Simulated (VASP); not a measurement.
Level of theory: PBE GGA, VASP's PBE PAW potentials (set 64) (plane waves; VASP).

VASP input:

INCAR:
```
SYSTEM = NbC
PREC = Accurate
ENCUT = 620
EDIFF = 1E-6
NELM = 100
ALGO = Normal
LREAL = .FALSE.
LASPH = .TRUE.
ISMEAR = 1
SIGMA = 0.1
GGA = PE
LMAXMIX = 4
LWAVE = .FALSE.
LCHARG = .FALSE.
IBRION = 2
ISIF = 3
NSW = 40
EDIFFG = -0.02
PSTRESS = 200
```

**KPOINTS**
```
kpoints
0
G
  14 14 14
0 0 0
```

**POSCAR**
```
NbC
1
    0.0000000000     2.2180379953     2.2180379953
    2.2180379953     0.0000000000     2.2180379953
    2.2180379953     2.2180379953     0.0000000000
Nb C
1 1
Direct
  0.0000000000   0.0000000000   0.0000000000
  0.5000000000   0.5000000000   0.5000000000
```

POTCAR, in this order: Nb_sv C (PBE.64 set). Program: vasp_std.

Energy and stress use the plane-wave basis of the starting cell.

Problem. Estimate the energy per atom (σ→0), volume per atom, band gap (on the k-mesh).

Solution. 
```yaml
energy per atom (σ→0): -10.236 eV/atom
band gap (on the k-mesh): none (metal, semimetal or under 0.01 eV)
volume_per_atom: 10.62 Å^3/atom
```

File OSZICAR:
```
...
DAV:   4    -0.204600339293E+02   -0.49416E-02   -0.70981E-02  4332   0.230E+00    0.598E-01
DAV:   5    -0.204666704918E+02   -0.66366E-02   -0.47794E-03  4160   0.602E-01    0.347E-01
DAV:   6    -0.204717274152E+02   -0.50569E-02   -0.14661E-02  4536   0.102E+00    0.435E-02
DAV:   7    -0.204717334888E+02   -0.60736E-05   -0.57500E-04  3156   0.205E-01    0.318E-02
DAV:   8    -0.204717267716E+02    0.67173E-05   -0.92839E-05  4508   0.963E-02    0.206E-02
DAV:   9    -0.204717333124E+02   -0.65408E-05   -0.49885E-06  2832   0.306E-02    0.321E-03
DAV:  10    -0.204717337047E+02   -0.39238E-06   -0.36734E-07  1560   0.696E-03
   3 F= -.17820216E+02 E0= -.17819913E+02  d E =-.192660E-01
```

The compound is NbC in the rock salt structure. This run relaxes it under an external pressure of 20 GPa. Symmetry was kept, so distortions that lower it aren't found. The electron count is odd and the run is not spin-polarised, which forces a metal.
